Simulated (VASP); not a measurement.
Consider the following.

```yaml
crystal:
  lattice:
    - [0.00000, 3.05356, 3.05356]
    - [3.05356, 0.00000, 3.05356]
    - [3.05356, 3.05356, 0.00000]
  atoms:
    - { symbol: In, position: [0.74540, 0.76473, 0.73804] }
    - { symbol: As, position: [0.00460, 0.98527, 0.01196] }
```

The numbers are results of PBE GGA, VASP's PBE PAW potentials (set 64) (plane waves; VASP 6.6.1), not measurements. Run with 300 eV cut-off, 8×8×8 Γ-centred mesh, Gaussian smearing of 0.14 eV, potentials In_d As.

At this cut-off the stress carries a Pulay error, which pulls relaxed volumes low.

Problem. Predict the energy per atom (σ→0), pressure.

Solution. 
- energy per atom (σ→0): -3.825 eV/atom
- pressure: 2.18 GPa

The structure comes from a computed database's InAs entry; how it stands against other phases isn't given here. The cell was not relaxed at this level, atoms are displaced from their ideal sites.
